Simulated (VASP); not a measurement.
# GdGe2 (P6/mmm) in VASP: single point with PBEsol

Aim: the single point of GdGe2 with PBEsol.

Program: VASP 6.6.1. These are calculated values, not measurements. Logs are shortened: lines on timing, memory, paths and dates and some standing lists are left out, and cuts for length are marked.

### Step 1. The cell of the first run

The structure is hexagonal, space group P6/mmm (No. 191). Conventional cell: a = 4.365 Å, b = 4.365 Å, c = 3.922 Å, α = 90.00°, β = 90.00°, γ = 120.00°. Gd (site symmetry 6/mmm) has 12 Ge at 3.19 Å and 8 Gd at 3.92 to 4.37 Å within 4.4 Å. Ge (site symmetry -6m2) has 3 Ge at 2.52 Å and 6 Gd at 3.19 Å within 3.3 Å.

### Step 2. Single point, PBEsol, collinear spin, ferromagnetic start (21.57 Å³/atom)

The input, INCAR:

```
ALGO     = Normal         # electronic algorithm
EDIFF    = 1E-7           # SCF threshold, eV
ENCUT    = 520            # plane-wave cutoff, eV
GGA      = PS             # functional
ISIF     = 2              # what is computed and relaxed
ISMEAR   = 0              # smearing method
ISPIN    = 2              # spin polarisation
LASPH    = True           # aspherical terms in the spheres
LCHARG   = False          # write CHGCAR
LMAXMIX  = 6              # l up to which the mixer works
LORBIT   = 11             # projections on sites
LREAL    = False          # projectors in reciprocal space
LWAVE    = False          # write WAVECAR
MAGMOM   = 7.61 0 0       # initial moments
NBANDS   = 34             # bands
NELM     = 150            # most SCF steps
PREC     = Accurate       # precision mode
SIGMA    = 0.05           # smearing width, eV
```

The input, KPOINTS:

```
k-points
0
Gamma
  10 10 8
```

The input, POSCAR:

```
GdGe2
1.0
    4.3652160564      0.0000000000      0.0000000000
   -2.1826080282      3.7803879979      0.0000000000
    0.0000000000      0.0000000000      3.9220423280
Gd Ge
1 2
Direct
    0.0000000000      0.0000000000      0.0000000000
    0.3333333333      0.6666666667      0.5000000000
    0.6666666667      0.3333333333      0.5000000000
```

Potentials or basis: VASP PAW PBE potentials, release 64 (Gd, Ge_d).

Run with:

```bash
$ cat potpaw_PBE.64/Gd/POTCAR potpaw_PBE.64/Ge_d/POTCAR > POTCAR
$ mpirun -np 1 vasp_std > vasp.out
```

OUTCAR:

```text
EDIFF = 1E-7
   ENCUT = 520
   GGA = PS
   ISIF = 2
   ISMEAR = 0
   ISPIN = 2
   LASPH = True
   LORBIT = 11
   LREAL = False
   NELM = 150
   PREC = Accurate

 ion  position               nearest neighbor table
   1  0.000  0.000  0.000-   2 3.19   3 3.19   2 3.19   3 3.19   3 3.19   3 3.19   2 3.19   2 3.19
                             3 3.19   3 3.19   2 3.19   2 3.19
   2  0.333  0.667  0.500-   3 2.52   3 2.52   3 2.52   1 3.19   1 3.19   1 3.19   1 3.19   1 3.19
                             1 3.19
   3  0.667  0.333  0.500-   2 2.52   2 2.52   2 2.52   1 3.19   1 3.19   1 3.19   1 3.19   1 3.19
                             1 3.19

  LATTYP: Found a hexagonal cell.
 ALAT       =     4.3652160564
 C/A-ratio  =     0.8984761069

  Lattice vectors:

 A1 = (   4.3652160564,   0.0000000000,   0.0000000000)
 A2 = (  -2.1826080282,   3.7803879979,   0.0000000000)
 A3 = (   0.0000000000,   0.0000000000,   3.9220423280)

Analysis of symmetry for initial positions (statically):
=====================================================================
 Subroutine PRICEL returns:
 Original cell was already a primitive cell.

 Routine SETGRP: Setting up the symmetry group for a
 hexagonal supercell.

 Subroutine GETGRP returns: Found 24 space group operations
 (whereof 24 operations were pure point group operations)
 out of a pool of 24 trial point group operations.

The static configuration has the point symmetry D_6h.

Analysis of symmetry for dynamics (positions and initial velocities):
=====================================================================
 Subroutine PRICEL returns:
 Original cell was already a primitive cell.

 Routine SETGRP: Setting up the symmetry group for a
 hexagonal supercell.

 Subroutine GETGRP returns: Found 24 space group operations
 (whereof 24 operations were pure point group operations)
 out of a pool of 24 trial point group operations.

The dynamic configuration has the point symmetry D_6h.

Analysis of structural, dynamic, and magnetic symmetry:
=====================================================================
 Subroutine PRICEL returns:
 Original cell was already a primitive cell.

 Routine SETGRP: Setting up the symmetry group for a
 hexagonal supercell.

[... 128 lines left out ...]
  Fermi-wavevector in a.u.,A,eV,Ry     =   1.460975  2.760842 29.040908  2.134447
  Thomas-Fermi vector in A             =   2.577361
   LORBIT       =     11    0 simple, 1 ext, 2 COOP (PROOUT), +10 PAW based schemes
   GGA     = PS    functional components
   LHFCALC =     F    Hartree Fock is set to
   AEXX    =    0.0000 exact exchange contribution
   IVDW    =     0    specifies the selected vdW correction
   LEPSILON=     F    determine dielectric tensor
   LRPA    =     F    only Hartree local field effects (RPA)
 spin polarized calculation
 Gauss-broadening in eV      SIGMA  =   0.05
  energy-cutoff  :      520.00
  volume of cell :       64.72
 maximum number of plane-waves:      1766
   NGX = 17   NGY = 17   NGZ = 15

 number of electron      46.0000028 magnetization       6.9638366

 Free energy of the ion-electron system (eV)
  ---------------------------------------------------
  ext. energy  EPLUGINS =         0.00000000
  ---------------------------------------------------
  free energy    TOTEN  =       -23.70586094 eV

  energy without entropy =      -23.70347508  energy(sigma->0) =      -23.70466801

 E-fermi :   5.5355     XC(G=0): -11.2037

 val. band max:        5.5338302728   @ k =   0.2000   0.2000   0.1250
 cond. band min:       5.5368004652   @ k =   0.2000   0.2000   0.3750
 fundamental gap:      0.0029701924
 Fermi energy:         5.5354650461

 spin component 1

 k-point     1 :       0.0000    0.0000    0.0000
  band No.  band energies     occupation
      1     -39.6095      1.00000
      2     -19.0053      1.00000
      3     -19.0053      1.00000
      4     -18.9588      1.00000
      5     -18.9327      1.00000
      6     -18.9327      1.00000
[... 877 lines left out ...]
     33      11.3269      0.00000
     34      12.4650      0.00000

 [... further k-points ...]

 spin component 2

 k-point     1 :       0.0000    0.0000    0.0000
  band No.  band energies     occupation
      1     -36.5220      1.00000
      2     -19.0071      1.00000
      3     -19.0071      1.00000
      4     -18.9633      1.00000
      5     -18.9359      1.00000
      6     -18.9359      1.00000
[... 877 lines left out ...]
     33      11.6297      0.00000
     34      13.0110      0.00000

 [... further k-points ...]

------------------------ aborting loop because EDIFF is reached ----------------------------------------

  FORCE on cell =-STRESS in cart. coord.  units (eV):
  Direction    XX          YY          ZZ          XY          YZ          ZX
  --------------------------------------------------------------------------------------
  -------------------------------------------------------------------------------------
  Total       -0.5305551     -0.5305551     -0.5325923      0.0000000      0.0000000      0.0000000
  in kB      -13.1336876    -13.1336876    -13.1841182      0.0000000      0.0000000      0.0000000
  external PRESSURE =     -13.1504978 kB  Pullay stress =       0.0000000 kB

 VOLUME and BASIS-vectors are now :
 -----------------------------------------------------------------------------
  energy-cutoff  :      520.00
  volume of cell :       64.72
      direct lattice vectors                 reciprocal lattice vectors
     4.365216056  0.000000000  0.000000000     0.229083735  0.132261556  0.000000000
    -2.182608028  3.780387998  0.000000000     0.000000000  0.264523113  0.000000000
     0.000000000  0.000000000  3.922042328     0.000000000  0.000000000  0.254969201

 POSITION                                       TOTAL-FORCE (eV/Angst)
 -----------------------------------------------------------------------------------
      0.00000      0.00000      0.00000        -0.000000      0.000000      0.000000
     -0.00000      2.52026      1.96102         0.000000      0.000000     -0.000000
      2.18261      1.26013      1.96102        -0.000000     -0.000000      0.000000
 -----------------------------------------------------------------------------------
    total drift:                                0.000000      0.000000     -0.000000

  FREE ENERGIE OF THE ION-ELECTRON SYSTEM (eV)
  ---------------------------------------------------
  free  energy   TOTEN  =       -23.7058609352 eV

  energy  without entropy=      -23.7034750841  energy(sigma->0) =      -23.70466801

 total charge

# of ion       s       p       d       f       tot
--------------------------------------------------
    1        2.018   5.577   0.538   7.047  15.179
    2        1.176   1.185  10.033   0.000  12.393
    3        1.176   1.185  10.033   0.000  12.393
--------------------------------------------------
tot          4.369   7.946  20.603   7.047  39.965

 magnetization (x)

# of ion       s       p       d       f       tot
--------------------------------------------------
    1       -0.004  -0.073   0.082   6.748   6.753
    2        0.001  -0.020   0.002   0.000  -0.017
    3        0.001  -0.020   0.002   0.000  -0.017
--------------------------------------------------
tot         -0.002  -0.112   0.086   6.748   6.720
```

OSZICAR:

```text
N       E                     dE             d eps       ncg     rms          rms(c)
DAV:   1     0.336389153647E+03    0.33639E+03   -0.19005E+04 13230   0.606E+03
DAV:   2     0.536152326938E+02   -0.28277E+03   -0.24830E+03 12030   0.750E+02
[... 31 lines left out ...]
DAV:  34    -0.237058602153E+02    0.19113E-05   -0.92233E-06 16252   0.780E-02    0.540E-02
DAV:  35    -0.237058607856E+02   -0.57023E-06   -0.41695E-06 16612   0.302E-02    0.517E-02
DAV:  36    -0.237058628665E+02   -0.20810E-05   -0.36973E-06 15308   0.583E-02    0.247E-02
DAV:  37    -0.237058611306E+02    0.17359E-05   -0.25148E-06 14060   0.423E-02    0.131E-02
DAV:  38    -0.237058609728E+02    0.15788E-06   -0.21390E-07 10514   0.645E-03    0.186E-02
DAV:  39    -0.237058609352E+02    0.37546E-07   -0.11226E-07  6984   0.323E-03
   1 F= -.23705861E+02 E0= -.23704668E+02  d E =-.238585E-02  mag=     6.9640
```

stdout:

```text
POSCAR found type information on POSCAR GdGe
 POSCAR found :  2 types and       3 ions
 scaLAPACK will be used
 -----------------------------------------------------------------------------
|                                                                             |
|                                                                             |
|     You enforced a specific xc type in the INCAR file but a different       |
|     I HOPE YOU KNOW WHAT YOU ARE DOING!                                     |
|                                                                             |
 -----------------------------------------------------------------------------

 LDA part: xc-table for (Slater+PW92), standard interpolation
 POSCAR, INCAR and KPOINTS ok, starting setup
 FFT: planning ... GRIDC
 FFT: planning ... GRID_SOFT
 FFT: planning ... GRID
 WAVECAR not read
 entering main loop
```

It took 15 min on 1 thread of Intel Xeon 8259CL, shared host; peak memory 0.39 GiB.

What came out:

- Free energy: -23.7059 eV
- Pressure: -1.3 GPa
- Net moment: 6.96 μB per cell
- Site moments: Gd +6.75; Ge -0.02 μB
- Valence electrons inside the program's atomic spheres: Gd 15.18; Ge 12.39

Levels at points of the mesh, in eV from the Fermi level:
Spin up:
```
           k point  band 23  band 24  band 25  band 26  band 27  band 28  band 29  band 30
(0.00, 0.00, 0.00)    -3.18    -3.14    -3.14    -1.02    -0.85     1.75     1.75     2.59
(0.50, 0.00, 0.00)    -4.53    -3.29    -2.61    -1.48     1.97     2.08     2.11     2.28
(0.00, 0.00, 0.50)    -4.54    -2.61    -1.78    -1.78    -0.93    -0.93     0.80     0.80
(0.50, 0.00, 0.50)    -4.50    -4.12    -2.98    -2.75    -0.26     3.14     3.20     3.89
```
Spin down:
| k point | band 17 | band 18 | band 19 | band 20 | band 21 | band 22 | band 23 | band 24 |
| --- | --- | --- | --- | --- | --- | --- | --- | --- |
| (0.00, 0.00, 0.00) | -3.04 | -3.04 | -1.23 | -0.40 | 0.31 | 0.31 | 0.57 | 0.57 |
| (0.50, 0.00, 0.00) | -3.43 | -2.34 | -1.27 | 0.27 | 0.48 | 0.55 | 0.60 | 0.62 |
| (0.00, 0.00, 0.50) | -2.64 | -2.12 | -2.12 | -0.57 | -0.57 | 0.19 | 0.52 | 0.67 |
| (0.50, 0.00, 0.50) | -4.02 | -2.79 | -2.60 | -0.31 | 0.55 | 0.57 | 0.57 | 0.62 |

Caveat: the PAW data sets were made with another functional, which shifts forces and pressure a little; spin-orbit coupling is left out, which moves the levels of the heavy elements; semilocal functionals describe open f shells poorly, which spoils levels, moments and volumes.
